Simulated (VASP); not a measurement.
These are HSE06 screened hybrid, VASP's PBE PAW potentials (set 64) (plane waves; VASP 6.6.1) values and carry that method's errors.

The input files of a VASP run:

**INCAR**
```
! general
SYSTEM   = DyIn
PREC     = Accurate
ENCUT    = 400
LREAL    = F
LASPH    = T
ISYM     = 3

! electronic loop
EDIFF    = 1E-6
NELM     = 100
ALGO     = Normal
LMAXMIX  = 6

! smearing
ISMEAR   = 1
SIGMA    = 0.1

! functional
GGA      = PE
LHFCALC  = T
AEXX     = 0.25
HFSCREEN = 0.2
PRECFOCK = Fast

! ions
ISIF     = 2

! output
LWAVE    = F
LCHARG   = F
```

**KPOINTS**
```
Automatic mesh
0
Gamma
2 2 2
0 0 0
```

File POSCAR:
```
DyIn
1
    3.7428500000     0.0000000000     0.0000000000
    0.0000000000     3.7428500000     0.0000000000
    0.0000000000     0.0000000000     3.7428500000
Dy In
1 1
Direct
  0.0000000000   0.0000000000   0.0000000000
  0.5000000000   0.5000000000   0.5000000000
```

POTCAR, in this order: Dy_3 In_d (PBE.64 set). Program: vasp_std.

The 4f electrons are frozen in the core of the lanthanide potential, so 4f levels, which can set the real gap, and their magnetism are missing. Gaps are read on the run's mesh, which can miss a band edge. Unless said otherwise, spin-orbit coupling is left out, though it shifts the bands of the heavy elements here.

Problem. Estimate the energy per atom (σ→0), pressure, band gap (on the k-mesh).

Solution. 
* **energy per atom (σ→0)**: -4.926 eV/atom
* **band gap (on the k-mesh)**: none (metal, semimetal or under 0.01 eV)
* **pressure**: 2.43 GPa

OSZICAR:
```
...
DAV:  44    -0.985161534274E+01   -0.11934E-03   -0.27159E-05   116   0.806E-03    0.121E-02
DAV:  45    -0.985170740487E+01   -0.92062E-04   -0.14504E-05   116   0.757E-03    0.102E-02
DAV:  46    -0.985177622986E+01   -0.68825E-04   -0.66790E-06   109   0.681E-03    0.812E-03
DAV:  47    -0.985182098551E+01   -0.44756E-04   -0.25548E-06    95   0.588E-03    0.602E-03
DAV:  48    -0.985184702240E+01   -0.26037E-04   -0.88402E-07    95   0.489E-03    0.410E-03
DAV:  49    -0.985185816928E+01   -0.11147E-04   -0.46633E-07    81   0.391E-03    0.248E-03
DAV:  50    -0.985185862281E+01   -0.45353E-06   -0.58556E-07    81   0.301E-03
   1 F= -.98518586E+01 E0= -.98523019E+01  d E =0.132997E-02
```

The structure comes from a computed database's DyIn entry (Pm-3m); how it stands against other phases isn't given here. The cell was not relaxed at this level. The k-mesh is coarse (spacing up to 0.84 per Å, 2π included), so the numbers may not be converged in it.
